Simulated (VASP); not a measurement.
## Which face does Nb expose?

Aim: compare the low-index faces of Nb at one level of theory.

Main program and level: VASP 6.6.1; r2SCAN; plane waves and PAW (Nb_pv).

## 1. Starting point

It takes space group Im-3m (No. 229, cubic). Conventional cell: a = 3.300 Å, b = 3.300 Å, c = 3.300 Å, α = 90.00°, β = 90.00°, γ = 90.00°. Nb has 8 Nb at 2.86 Å nearest.

## 2. The bulk reference, job relaxation, k-mesh 16×16×16

The bulk crystal is relaxed first, so that the slabs are cut at this functional's lattice.

INCAR reads:

```
SYSTEM = Nb
PREC = Accurate
ENCUT = 420
EDIFF = 1E-06
NELM = 120
ISMEAR = 1
SIGMA = 0.15
LREAL = .FALSE.
ALGO = Normal
METAGGA = R2SCAN
LASPH = .TRUE.
NBANDS = 11
LORBIT = 11
LWAVE = .FALSE.
LCHARG = .FALSE.
KPAR = 4
IBRION = 2
NSW = 30
ISIF = 3
EDIFFG = -0.01
POTIM = 0.4
```

POSCAR reads:

```
Nb
1.0
   -1.6500000000      1.6500000000      1.6500000000
    1.6500000000     -1.6500000000      1.6500000000
    1.6500000000      1.6500000000     -1.6500000000
Nb
1
Direct
    0.0000000000      0.0000000000      0.0000000000
```

KPOINTS reads:

```
Automatic mesh
0
Gamma
16 16 16
0 0 0
```

The projector-augmented-wave data sets are Nb_pv (PBE family, release 64).

Started as:

```console
$ mpirun -np 4 vasp_std
```

Planned after this: the bulk reference, job self-consistent run, k-mesh 20×20×20; relaxing the slab, 7 atoms, face Nb(110); potential and states of the slab, 7 atoms, face Nb(110); surface relaxation, 9 atoms, face Nb(100); potential and states of the slab, 9 atoms, face Nb(100); relaxing the slab, 11 atoms, face Nb(111); potential and states of the slab, 11 atoms, face Nb(111); the faces side by side.

Q: Predict the Nb(110) and Nb(100).

The cheapest face is Nb(110) at 2.20 J/m², against 2.39 for Nb(100) and 2.50 for Nb(111). The work functions are 4.60 eV for Nb(110), 3.83 eV for Nb(111) and 3.53 eV for Nb(100). The densest face has the highest work function, as the smoothing of the electron density over an open face lowers the surface dipole. Among the others the order doesn't follow the density. The densest face is also the cheapest, since it cuts the fewest bonds an area. The top spacing changes by -3.9 % on Nb(110), -12.3 % on Nb(100) and -30.8 % on Nb(111), the most on the most open face. One thickness was run for each face, and bulk and slab meshes don't match, which leaves some hundredths of a J/m². The cells are 1 × 1 and can't reconstruct.

| Property | Result |
| --- | --- |
| Nb(110) | 2.20 J/m², 4.60 eV |
| Nb(100) | 2.39 J/m², 3.53 eV |
| Nb(111) | 2.50 J/m², 3.83 eV |

Measured cost of this study's runs, whether or not they are used above (VASP, r2SCAN, Nb), all on 4 MPI ranks of AMD EPYC 9R45 (Zen 5), shared host:

| run | atoms | k-mesh | cutoff | wall time |
| --- | --- | --- | --- | --- |
| cell relaxation | 1 | 16×16×16 | 420 eV | 31 s |
| SCF | 1 | 20×20×20 | 320 eV | 10 s |
| relaxation of atoms | 7 | 13×13×1 | 320 eV | 9.6 min |
| SCF | 7 | 13×13×1 | 320 eV | 4.6 min |
| relaxation of atoms | 9 | 9×9×1 | 320 eV | 10 min |
| SCF | 9 | 9×9×1 | 320 eV | 2.3 min |
| relaxation of atoms | 11 | 9×9×1 | 320 eV | 15 min |
| SCF | 11 | 9×9×1 | 320 eV | 3.6 min |

[Lines on the potential files, build, host, timing and source positions are cut from VASP's logs without a mark.]

[Logs are printed without paths, hosts, clocks, repeated set-up lines and the standing remarks that a program may print on its own settings, such as how far it seeks lower states.]

[Hosts, paths, dates, database ids (printed as entryN), source tags and the programs' standing remarks are cut or masked in the printed files.]

[Runs that stopped without an error message from VASP are left out.]

[In band tables of VASP the shares of atoms and orbitals are scaled to a sum of 1 inside the atoms' spheres.]
